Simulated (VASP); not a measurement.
Given:

```
Eu
1.0
   -2.29000     2.29000     2.29000
    2.29000    -2.29000     2.29000
    2.29000     2.29000    -2.29000
Eu
1
Direct
  0.00000   0.00000   0.00000
```

Calculation: vdW-DF-cx, VASP's PBE PAW potentials (set 64) (plane waves; VASP). Numerical set-up: 520 eV cut-off, 10×10×10 Γ-centred mesh, first-order Methfessel-Paxton smearing of 0.10 eV, potentials Eu_2.

The 4f electrons are frozen in the core of the lanthanide potential, so the 4f levels and their magnetism are missing. Energy and stress use the plane-wave basis of the starting cell.

Problem. The ions, cell shape and volume are relaxed. Give the cell that the relaxation ends in.

Solution. 
```
Eu
1.0
   -2.15386     2.15386     2.15386
    2.15386    -2.15386     2.15386
    2.15386     2.15386    -2.15386
Eu
1
Cartesian
  4.30773   0.00000   0.00000
```
Space group Im-3m (229), at a tolerance of 0.03 Å.

Problem. How do energy and volume change from the first to the last step?

Solution. The energy (σ→0) changes by -54.6 meV/atom and the volume by -16.8 %, in 4 ionic steps.

| step | E(σ→0) (eV) | max force (eV/Å) | pressure (GPa) | volume (Å³) |
|---|---|---|---|---|
| 1 | 0.5325 | 0.000 | -1.92 | 48.04 |
| 2 | 0.4939 | 0.000 | -1.18 | 44.13 |
| 3 | 0.4786 | 0.000 | -0.27 | 40.83 |
| 4 | 0.4779 | 0.000 | 0.01 | 39.97 |

The crystal is elemental Eu in the bcc structure. This run relaxes it. Symmetry was kept, so distortions that lower it aren't found.
